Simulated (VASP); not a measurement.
Level of theory: PBEsol GGA, VASP's PBE PAW potentials (set 64) (plane waves; VASP).

Input for VASP

POSCAR:
```
Al
1
    4.5573488458    -0.0000000000     0.0000000000
   -2.2786744229     3.9467800924     0.0000000000
    0.0000000000     0.0000000000     2.8001861447
Al
3
Direct
  0.0000000000   1.0000000000   0.0000000000
  0.3333330000   0.6666670000   0.5000000000
  0.6666670000   0.3333330000   0.5000000000
```

### KPOINTS
```
k-points along high-symmetry lines
10
Line-mode
Reciprocal
  0.000000   0.000000   0.000000 ! GAMMA
  0.500000   0.000000   0.000000 ! M

  0.500000   0.000000   0.000000 ! M
  0.333333   0.333333   0.000000 ! K

  0.333333   0.333333   0.000000 ! K
  0.000000   0.000000   0.000000 ! GAMMA

  0.000000   0.000000   0.000000 ! GAMMA
  0.000000   0.000000   0.500000 ! A

  0.000000   0.000000   0.500000 ! A
  0.500000   0.000000   0.500000 ! L

  0.500000   0.000000   0.500000 ! L
  0.333333   0.333333   0.500000 ! H

  0.333333   0.333333   0.500000 ! H
  0.000000   0.000000   0.500000 ! A

  0.500000   0.000000   0.500000 ! L
  0.500000   0.000000   0.000000 ! M

  0.333333   0.333333   0.500000 ! H
  0.333333   0.333333   0.000000 ! K
```

INCAR:
```
! general
SYSTEM = Al
PREC   = Accurate
ENCUT  = 400
LREAL  = F
LASPH  = T   ! aspherical one-centre terms
ICHARG = 11

! electronic loop
EDIFF  = 1E-7
NELM   = 100   ! most electronic steps
ALGO   = Normal

! smearing
ISMEAR = 0
SIGMA  = 0.05   ! width (eV)

! functional
GGA    = PS

! output
LWAVE  = F
LCHARG = F
LORBIT = 11
```

POTCAR, in this order: Al (PBE.64 set). Program: vasp_std. Read from the step before: CHGCAR.

Output

File OUTCAR:
```
 ion  position               nearest neighbor table
   1  0.000  0.000  0.000-   2 2.98   3 2.98   2 2.98   3 2.98   3 2.98   3 2.98   2 2.98   2 2.98
                             3 2.98   3 2.98   2 2.98   2 2.98
   2  0.333  0.667  0.500-   3 2.63   3 2.63   3 2.63   1 2.98   1 2.98   1 2.98   1 2.98   1 2.98
                             1 2.98
   3  0.667  0.333  0.500-   2 2.63   2 2.63   2 2.63   1 2.98   1 2.98   1 2.98   1 2.98   1 2.98
                             1 2.98
  LATTYP: Found a hexagonal cell.
 ALAT       =     4.5573488458
 C/A-ratio  =     0.6144331363
 Subroutine PRICEL returns:
 Original cell was already a primitive cell.
 Subroutine GETGRP returns: Found 24 space group operations
The static configuration has the point symmetry D_6h.
The dynamic configuration has the point symmetry D_6h.
 Subroutine INISYM returns: Found 24 space group operations
   k-points           NKPTS =     90   k-points in BZ     NKDIM =     90   number of bands    NBANDS=      8
   number of dos      NEDOS =    301   number of ions     NIONS =      3
   total plane-waves  NPLWV =  16200
   dimension x,y,z NGX =    30 NGY =   30 NGZ =   18
   dimension x,y,z NGXF=    60 NGYF=   60 NGZF=   36
   ions per type =               3
   PREC   = accura    normal or accurate (medium, high low for compatibility)
   ISTART =      0    job   : 0-new  1-cont  2-samecut
   ICHARG =     11    charge: 1-file 2-atom 10-const
   ISPIN  =      1    spin polarized calculation?
   LNONCOLLINEAR =      F non collinear calculations
   LSORBIT =      F    spin-orbit coupling
   INIWAV =      1    electr: 0-lowe 1-rand  2-diag
   ENCUT  =  400.0 eV  29.40 Ry    5.42 a.u.   7.43  7.43  4.57*2*pi/ulx,y,z
   NELM   =    100;   NELMIN=  2; NELMDL= -5     # of ELM steps
   EDIFF  = 0.1E-06   stopping-criterion for ELM
   LREAL  =      F    real-space projection
   NLSPLINE    = F    spline interpolate recip. space projectors
   LMAXMIX     =    2 max onsite mixed and CHGCAR
   VOSKOWN=      0    Vosko Wilk Nusair interpolation
   EDIFFG = 0.1E-05   stopping-criterion for IOM
   NSW    =      0    number of steps for IOM
   NBLOCK =      1;   KBLOCK =      1    inner block; outer block
   IBRION =     -1    ionic relax: 0-MD 1-quasi-New 2-CG
...
```

OSZICAR:
```
       N       E                     dE             d eps       ncg     rms          rms(c)
DAV:   1     0.615565654617E+00    0.61557E+00   -0.26912E+03  1480   0.629E+02
DAV:   2    -0.118296556795E+02   -0.12445E+02   -0.10801E+02  2008   0.624E+01
DAV:   3    -0.119798354178E+02   -0.15018E+00   -0.13991E+00  2080   0.836E+00
DAV:   4    -0.119806479874E+02   -0.81257E-03   -0.81200E-03  2080   0.546E-01
DAV:   5    -0.119806508446E+02   -0.28572E-05   -0.28572E-05  2072   0.293E-02
DAV:   6    -0.119806508894E+02   -0.44823E-07   -0.44215E-07  2080   0.327E-03
   1 F= -.11980651E+02 E0= -.11979890E+02  d E =-.152183E-02
```

**OUTCAR**
```
 val. band max:        7.4602153464   @ k =   0.3889   0.0000   0.5000

 cond. band min:       7.4934347650   @ k =   0.0000   0.0000   0.2222



 k-point     1 :       0.0000    0.0000    0.0000
  band No.  band energies     occupation
      1      -3.2473      2.00000
      2       5.6604      2.00000
      3       5.6604      2.00000
      4       5.7478      2.00000
      5       5.7478      2.00000
      6       6.5188      2.00000
      7       6.6298      2.00000
      8      14.2596      0.00000

 k-point     2 :       0.0556    0.0000    0.0000
  band No.  band energies     occupation
      1      -3.2180      2.00000
      2       4.9343      2.00000
      3       5.2395      2.00000
      4       5.6737      2.00000
      5       6.2233      2.00000
      6       6.9027      2.00000
      7       7.1471      2.00000
      8      14.2845      0.00000

 k-point     3 :       0.1111    0.0000    0.0000
  band No.  band energies     occupation
      1      -3.1300      2.00000
      2       4.0524      2.00000
      3       4.8324      2.00000
      4       5.3127      2.00000
      5       6.7941      2.00000
      6       7.4487      1.65392
      7       8.1463      0.00000
      8      14.3593      0.00000

 k-point     4 :       0.1667    0.0000    0.0000
  band No.  band energies     occupation
      1      -2.9836      2.00000
      2       3.1971      2.00000
      3       4.4791      2.00000
      4       4.9626      2.00000
      5       7.4201      1.92013
      6       8.0661      0.00000
      7       9.2364      0.00000
      8      14.4836      0.00000

 k-point     5 :       0.2222    0.0000    0.0000
  band No.  band energies     occupation
      1      -2.7787      2.00000
      2       2.3861      2.00000
      3       4.1802      2.00000
      4       4.6570      2.00000
      5       8.1006      0.00000
      6       8.7388      0.00000
      7      10.3792      0.00000
      8      14.6581      0.00000
...
```

The density is held fixed in this step, so its total energy and stress have no physical meaning. The occupations are filled over the points of the path alone, so they and the Fermi level they imply aren't those of the crystal; take the Fermi level from the self-consistent run on a full mesh. This is a metal: the "val. band max" and "cond. band min" lines only bracket the path's Fermi level and don't show a gap.

The structure was generated: Al was put into the omega type (P6/mmm), which need not be its known phase. It was relaxed first.
